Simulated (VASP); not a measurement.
Method: PBE GGA + U (Dudarev), VASP's PBE PAW potentials (set 64) (plane waves; VASP).

VASP ran on this input.

**POSCAR**
```
TiSe
14.1368460
  0.3052933448   0.0000000000   0.0000000000
 -0.1526466370   0.2643917887   0.0000000000
  0.0000000000   0.0000000000   0.5000000000
Ti Se
2 2
direct
  0.6666670000   0.3333330000   0.0000000000
  0.3333330000   0.6666670000   0.5000000000
  0.6666670000   0.3333330000   0.6252000000
  0.3333330000   0.6666670000   0.1252000000
```

**INCAR**
```
ALGO = Normal
EDIFF = 1E-6
ENCUT = 400
GGA = PE
ISIF = 2
ISMEAR = 0
LASPH = .True.
LCHARG = .False.
LDAU = .True.
LDAUJ = 0 0
LDAUL = 2 -1
LDAUPRINT = 1
LDAUTYPE = 2
LDAUU = 1.0 0
LMAXMIX = 4
LORBIT = 10
LREAL = .False.
LWAVE = .False.
NELM = 100
PREC = Accurate
SIGMA = 0.05
SYSTEM = TiSe
```

### KPOINTS
```
Automatic
0
G
  6 6 3
0 0 0
```

POTCAR, in this order: Ti_sv Se (PBE.64 set). Program: vasp_std.

Problem. Estimate the energy per atom (σ→0), pressure, largest force, band gap (on the k-mesh).

Solution. 
* **energy per atom (σ→0)**: -5.689 eV/atom
* **band gap (on the k-mesh)**: none (metal, semimetal or under 0.01 eV)
* **pressure**: -8.28 GPa
* **largest force**: 0.254 eV/Å

OSZICAR:
```
...
DAV:   9    -0.227643098629E+02   -0.31124E-02   -0.20051E-02   874   0.114E+00    0.251E-01
DAV:  10    -0.227649350360E+02   -0.62517E-03   -0.82725E-03   880   0.361E-01    0.126E-01
DAV:  11    -0.227648581534E+02    0.76883E-04   -0.11015E-03   914   0.207E-01    0.583E-02
DAV:  12    -0.227649209372E+02   -0.62784E-04   -0.31279E-04   904   0.721E-02    0.241E-02
DAV:  13    -0.227649413984E+02   -0.20461E-04   -0.86099E-05   856   0.365E-02    0.964E-03
DAV:  14    -0.227649434013E+02   -0.20029E-05   -0.90587E-06   750   0.190E-02    0.338E-03
DAV:  15    -0.227649431999E+02    0.20139E-06   -0.51310E-06   658   0.119E-02
   1 F= -.22764943E+02 E0= -.22757143E+02  d E =-.156009E-01
```

The structure was generated: TiSe was put into the wurtzite type (P6_3mc), which need not be its known phase. The cell was not relaxed at this level. The run was not spin-polarised: a magnetic state, which may well lie lower for Ti d electrons and could change the metallic result, was not tried. The run is one of a series of settings (LDAU = .TRUE., LDAUJ = 0 0, LDAUL = 2 -1, LDAUTYPE = 2, LDAUU = 1.0 0 against the base run), some of them coarse on purpose.
